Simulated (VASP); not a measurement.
VASP runs on Ag (space group P6_3/mmc) share one base input (LDA (Ceperley-Alder, Perdew-Zunger), plane waves, VASP's LDA PAW potentials (set 64)) and change the settings named in each case.

### INCAR
```
ENCUT=300   # plane-wave cut-off (eV)
SYSTEM=Ag
LMAXMIX=4   # l cut-off of mixed one-centre charges
ISIF=2   # forces and stress, cell fixed
PREC=Accurate
LREAL=.FALSE.
LASPH=.TRUE.   # aspherical one-centre terms
ALGO=Normal   # blocked Davidson
LCHARG=.FALSE.
LWAVE=.FALSE.
ISMEAR=-1
EDIFF=1E-6   # SCF stop (eV)
NELM=100
SIGMA=0.1   # width (eV)
```

### KPOINTS
```
kpoints
0
gamma
 13 13 4
```

POSCAR:
```
Ag
2.9821620
  1.0000000000   0.0000000000   0.0000000000
 -0.5000000000   0.8660253870   0.0000000000
  0.0000000000   0.0000000000   3.2508713477
Ag
4
Direct
  0.0000000000   0.0000000000   0.0000000000
  0.0000000000   0.0000000000   0.5000000000
  0.3333330000   0.6666670000   0.2500000000
  0.6666670000   0.3333330000   0.7500000000
```

POTCAR, in this order: Ag (LDA.64 set). Program: vasp_std.

```tsv
change	E(σ→0) (eV/atom)	pressure (GPa)	−TS (eV)
base run	-3.6561	-13.71	-0.0458
GGA = PS, POTCAR Ag (PBE.64 set)	-3.2446	-9.90	-0.0459
GGA_COMPAT = .FALSE., LNONCOLLINEAR = .TRUE., LSORBIT = .TRUE., MAGMOM = 0.0 0.0 0.0 0.0 0.0 0.0 0.0 0.0 0.0 0.0 0.0 0.0, program vasp_ncl	-3.6832	-13.82	-0.0459
KPOINTS 1×1×1 Γ-centred mesh	-7.3855	-44.80	-0.3747
```
 Energies of different potentials or functionals have different zeros.  At 300 eV the pressure can carry a Pulay error.

Left out are runs that ran out of time, are held back, or changed the cell or the kind of run, fixed moments of cells without a moment, rows past the twelfth, gaps on odd meshes, pressures of charged cells and columns that move by less than the noise.

The structure comes from a computed database's Ag entry (P6_3/mmc); how it stands against other phases isn't given here. The cell was not relaxed at this level, its lattice was scaled by up to 2.5 %.
